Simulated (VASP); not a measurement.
Method: PBEsol GGA, VASP's PBE PAW potentials (set 64) (plane waves; VASP).

Input for VASP

### INCAR
```
SYSTEM = NiO
PREC = Accurate
ENCUT = 520
EDIFF = 1E-6
NELM = 100
ALGO = Normal
LREAL = .FALSE.
LASPH = .TRUE.
ISMEAR = 1
SIGMA = 0.1
GGA = PS
LMAXMIX = 4
ISPIN = 2
MAGMOM = 2.0 0.0
LORBIT = 10
LWAVE = .FALSE.
LCHARG = .FALSE.
IBRION = 2
ISIF = 3
NSW = 60
EDIFFG = -0.01
```

KPOINTS:
```
K-points
0
gamma
 14 14 14
```

### POSCAR
```
NiO
1.0
  0.0000000000   2.0520000000   2.0520000000
  2.0520000000   0.0000000000   2.0520000000
  2.0520000000   2.0520000000   0.0000000000
Ni O
1 1
Direct
  0.0000000000   0.0000000000   0.0000000000
  0.5000000000   0.5000000000   0.5000000000
```

POTCAR, in this order: Ni O (PBE.64 set). Program: vasp_std.

The run wrote:

**OUTCAR**
```
 ion  position               nearest neighbor table
   1  0.000  0.000  0.000-   2 2.05   2 2.05   2 2.05   2 2.05   2 2.05   2 2.05
   2  0.500  0.500  0.500-   1 2.05   1 2.05   1 2.05   1 2.05   1 2.05   1 2.05
  LATTYP: Found a face centered cubic cell.
 ALAT       =     4.1040000000
 Subroutine PRICEL returns:
 Original cell was already a primitive cell.
 Subroutine GETGRP returns: Found 48 space group operations
The static configuration has the point symmetry O_h .
The dynamic configuration has the point symmetry O_h .
The overall configuration has the point symmetry O_h .
 Subroutine INISYM returns: Found 48 space group operations
 Subroutine IBZKPT returns following result:
 Found    104 irreducible k-points:

 Following reciprocal coordinates:
            Coordinates               Weight
  0.000000  0.000000  0.000000      1.000000
  0.071429  0.000000  0.000000      8.000000
  0.142857  0.000000  0.000000      8.000000
  0.214286  0.000000  0.000000      8.000000
  0.285714  0.000000  0.000000      8.000000
  0.357143  0.000000  0.000000      8.000000
  0.428571  0.000000  0.000000      8.000000
  0.500000  0.000000  0.000000      4.000000
  0.071429  0.071429  0.000000      6.000000
  0.142857  0.071429  0.000000     24.000000
  0.214286  0.071429  0.000000     24.000000
  0.285714  0.071429  0.000000     24.000000
  0.357143  0.071429  0.000000     24.000000
  0.428571  0.071429  0.000000     24.000000
  0.500000  0.071429  0.000000     24.000000
 -0.428571  0.071429  0.000000     24.000000
 -0.357143  0.071429  0.000000     24.000000
 -0.285714  0.071429  0.000000     24.000000
 -0.214286  0.071429  0.000000     24.000000
 -0.142857  0.071429  0.000000     24.000000
 -0.071429  0.071429  0.000000     12.000000
  0.142857  0.142857  0.000000      6.000000
  0.214286  0.142857  0.000000     24.000000
  0.285714  0.142857  0.000000     24.000000
  0.357143  0.142857  0.000000     24.000000
  0.428571  0.142857  0.000000     24.000000
  0.500000  0.142857  0.000000     24.000000
 -0.428571  0.142857  0.000000     24.000000
 -0.357143  0.142857  0.000000     24.000000
 -0.285714  0.142857  0.000000     24.000000
 -0.214286  0.142857  0.000000     24.000000
 -0.142857  0.142857  0.000000     12.000000
  0.214286  0.214286  0.000000      6.000000
  0.285714  0.214286  0.000000     24.000000
  0.357143  0.214286  0.000000     24.000000
  0.428571  0.214286  0.000000     24.000000
  0.500000  0.214286  0.000000     24.000000
 -0.428571  0.214286  0.000000     24.000000
 -0.357143  0.214286  0.000000     24.000000
 -0.285714  0.214286  0.000000     24.000000
   k-points           NKPTS =    104   k-points in BZ     NKDIM =    104   number of bands    NBANDS=     13
   number of dos      NEDOS =    301   number of ions     NIONS =      2
   total plane-waves  NPLWV =  13824
   dimension x,y,z NGX =    24 NGY =   24 NGZ =   24
   dimension x,y,z NGXF=    48 NGYF=   48 NGZF=   48
   ions per type =               1   1
   PREC   = accura    normal or accurate (medium, high low for compatibility)
   ISTART =      0    job   : 0-new  1-cont  2-samecut
   ICHARG =      2    charge: 1-file 2-atom 10-const
   ISPIN  =      2    spin polarized calculation?
   LNONCOLLINEAR =      F non collinear calculations
   LSORBIT =      F    spin-orbit coupling
   INIWAV =      1    electr: 0-lowe 1-rand  2-diag
   ENCUT  =  520.0 eV  38.22 Ry    6.18 a.u.   5.40  5.40  5.40*2*pi/ulx,y,z
   NELM   =    100;   NELMIN=  2; NELMDL= -5     # of ELM steps
   EDIFF  = 0.1E-05   stopping-criterion for ELM
   LREAL  =      F    real-space projection
   NLSPLINE    = F    spline interpolate recip. space projectors
...
```

File OSZICAR:
```
       N       E                     dE             d eps       ncg     rms          rms(c)
DAV:   1     0.830228269303E+02    0.83023E+02   -0.81679E+03  5637   0.160E+03
DAV:   2    -0.939814538786E+01   -0.92421E+02   -0.81754E+02  5773   0.286E+02
DAV:   3    -0.145427097182E+02   -0.51446E+01   -0.49802E+01  6028   0.761E+01
DAV:   4    -0.145976113278E+02   -0.54902E-01   -0.54874E-01  5865   0.779E+00
DAV:   5    -0.145987486427E+02   -0.11373E-02   -0.11373E-02  6086   0.114E+00    0.160E+01
DAV:   6    -0.134846200029E+02    0.11141E+01   -0.18902E+01  5818   0.903E+01    0.184E+01
DAV:   7    -0.124287945444E+02    0.10558E+01   -0.51855E+00  6252   0.676E+01    0.629E+00
DAV:   8    -0.124011504802E+02    0.27644E-01   -0.32809E-01  6379   0.810E+00    0.323E+00
DAV:   9    -0.123963997244E+02    0.47508E-02   -0.15281E-02  7358   0.163E+00    0.820E-01
DAV:  10    -0.123958218432E+02    0.57788E-03   -0.34608E-03  6275   0.153E+00    0.284E-01
DAV:  11    -0.123961902774E+02   -0.36843E-03   -0.36380E-04  6159   0.327E-01    0.241E-01
DAV:  12    -0.123971548958E+02   -0.96462E-03   -0.14990E-03  6367   0.930E-01    0.189E-01
DAV:  13    -0.123972655266E+02   -0.11063E-03   -0.14395E-03  6652   0.849E-01    0.122E-01
DAV:  14    -0.123973740225E+02   -0.10850E-03   -0.45887E-04  5888   0.458E-01    0.588E-02
DAV:  15    -0.123974051174E+02   -0.31095E-04   -0.43570E-05  5749   0.147E-01    0.991E-03
DAV:  16    -0.123974053346E+02   -0.21719E-06   -0.22578E-06  4007   0.164E-02
   1 F= -.12397405E+02 E0= -.12397653E+02  d E =-.123974E+02  mag=     0.9287
```

### OUTCAR
```
------------------------ aborting loop because EDIFF is reached ----------------------------------------
  FORCE on cell =-STRESS in cart. coord.  units (eV):
  Direction    XX          YY          ZZ          XY          YZ          ZX
  --------------------------------------------------------------------------------------
  Total        0.0153443      0.0153443      0.0153443      0.0000000      0.0000000      0.0000000
  in kB        1.4226376      1.4226376      1.4226376      0.0000000      0.0000000      0.0000000
  external PRESSURE =       1.4226376 kB  Pullay stress =       0.0000000 kB
  volume of cell :       17.28
      direct lattice vectors                 reciprocal lattice vectors
     0.000000000  2.052000000  2.052000000    -0.243664717  0.243664717  0.243664717
     2.052000000  0.000000000  2.052000000     0.243664717 -0.243664717  0.243664717
     2.052000000  2.052000000  0.000000000     0.243664717  0.243664717 -0.243664717
 POSITION                                       TOTAL-FORCE (eV/Angst)
 -----------------------------------------------------------------------------------
      0.00000      0.00000      0.00000        -0.000000     -0.000000      0.000000
      2.05200      2.05200      2.05200         0.000000      0.000000     -0.000000
 -----------------------------------------------------------------------------------
    total drift:                                0.000000     -0.000000     -0.000000
  FREE ENERGIE OF THE ION-ELECTRON SYSTEM (eV)
  ---------------------------------------------------
  free  energy   TOTEN  =       -12.3974053346 eV

  energy  without entropy=      -12.3981477986  energy(sigma->0) =      -12.39765282

 total charge

# of ion       s       p       d       tot
------------------------------------------
    1        0.350   0.442   8.357   9.149
    2        1.562   3.385   0.000   4.947
--------------------------------------------------
tot          1.912   3.827   8.357  14.096

 magnetization (x)

# of ion       s       p       d       tot
------------------------------------------
    1        0.009   0.011   0.765   0.785
    2        0.018   0.104   0.000   0.122
--------------------------------------------------
tot          0.027   0.115   0.765   0.907

 reached required accuracy - stopping structural energy minimisation
```
(Selected blocks of OUTCAR.)

With a single Ni atom in the cell, the run can only describe ferromagnetic order. The ground state of NiO is an antiferromagnetic insulator, which was not tried here.

The structure was generated: NiO was put into the rock salt type (Fm-3m), its known structure. The run was set to relax the cell, and the starting cell already met the stopping criterion at the first step.
